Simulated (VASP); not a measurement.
Output of a VASP run:

OSZICAR:
```
       N       E                     dE             d eps       ncg     rms          rms(c)
DAV:   1     0.849876523705E+02    0.84988E+02   -0.93900E+03   431   0.239E+03
DAV:   2     0.173640715563E+01   -0.83251E+02   -0.80504E+02   426   0.462E+02
DAV:   3    -0.840502098754E+01   -0.10141E+02   -0.99401E+01   506   0.101E+02
DAV:   4    -0.869581248112E+01   -0.29079E+00   -0.29068E+00   496   0.182E+01
DAV:   5    -0.870215905087E+01   -0.63466E-02   -0.63462E-02   496   0.292E+00    0.344E+00
DAV:   6    -0.830491701646E+01    0.39724E+00   -0.53013E-01   526   0.434E+00    0.185E+00
DAV:   7    -0.821504131171E+01    0.89876E-01   -0.29424E-01   476   0.385E+00    0.526E-01
DAV:   8    -0.821560459458E+01   -0.56328E-03   -0.17232E-02   516   0.226E+00    0.136E-01
DAV:   9    -0.821558874464E+01    0.15850E-04   -0.14206E-03   501   0.634E-01    0.418E-02
DAV:  10    -0.821557509354E+01    0.13651E-04   -0.20397E-04   456   0.155E-01    0.134E-02
DAV:  11    -0.821557925654E+01   -0.41630E-05   -0.22167E-05   486   0.718E-02    0.744E-03
DAV:  12    -0.821557795736E+01    0.12992E-05   -0.98316E-06   506   0.243E-02    0.119E-03
DAV:  13    -0.821557783222E+01    0.12514E-06   -0.51321E-07   456   0.515E-03    0.947E-04
DAV:  14    -0.821557780629E+01    0.25932E-07   -0.39216E-08   328   0.178E-03
   1 F= -.89708960E+01 E0= -.89706034E+01  d E =-.585141E-03
```

**OUTCAR**
```
------------------------ aborting loop because EDIFF is reached ----------------------------------------
 Edisp (eV)   -0.75532
  FORCE on cell =-STRESS in cart. coord.  units (eV):
  Direction    XX          YY          ZZ          XY          YZ          ZX
  --------------------------------------------------------------------------------------
  Total       1.46037     1.46037     1.46037     0.00000     0.00000     0.00000
  in kB      39.36034    39.36034    39.36034     0.00000     0.00000     0.00000
  external pressure =       39.36 kB  Pullay stress =        0.00 kB
  volume of cell :       59.44
      direct lattice vectors                 reciprocal lattice vectors
     0.000000000  3.097618833  3.097618833    -0.161414308  0.161414308  0.161414308
     3.097618833  0.000000000  3.097618833     0.161414308 -0.161414308  0.161414308
     3.097618833  3.097618833  0.000000000     0.161414308  0.161414308 -0.161414308
  FREE ENERGIE OF THE ION-ELECTRON SYSTEM (eV)
  ---------------------------------------------------
  free  energy   TOTEN  =        -8.9708959986 eV

  energy  without entropy=       -8.9703108571  energy(sigma->0) =       -8.97060343
```
(Selected blocks of OUTCAR.)

### POSCAR
```
Mg2Ge
1
    0.0000000000     3.0976188335     3.0976188335
    3.0976188335     0.0000000000     3.0976188335
    3.0976188335     3.0976188335     0.0000000000
Mg Ge
2 1
Direct
  0.2500000000   0.2500000000   0.2500000000
  0.7500000000   0.7500000000   0.7500000000
  0.0000000000   0.0000000000   0.0000000000
```

### Question
Write an INCAR and KPOINTS that could have produced this output.

### Answer
This is not unique; one that fits is the input of the run itself, PBE GGA with D3 dispersion (zero damping), plane waves, VASP's PBE PAW potentials (set 64).

KPOINTS:
```
Automatic mesh
0
Gamma
6 6 6
0 0 0
```

**INCAR**
```
SYSTEM = Mg2Ge
PREC = Accurate; ENCUT = 520; LREAL = .FALSE.
LASPH = .TRUE.
EDIFF = 1E-7; NELM = 100; ALGO = Normal
LMAXMIX = 4
ISMEAR = 0; SIGMA = 0.05
GGA = PE; IVDW = 11
ISIF = 2
LWAVE = .FALSE.; LCHARG = .FALSE.
```

POTCAR, in this order: Mg Ge_d (PBE.64 set). Program: vasp_std.

The compound is Mg2Ge in the antifluorite structure. This cell is one point of a volume scan, at 0.94 of the reference volume.
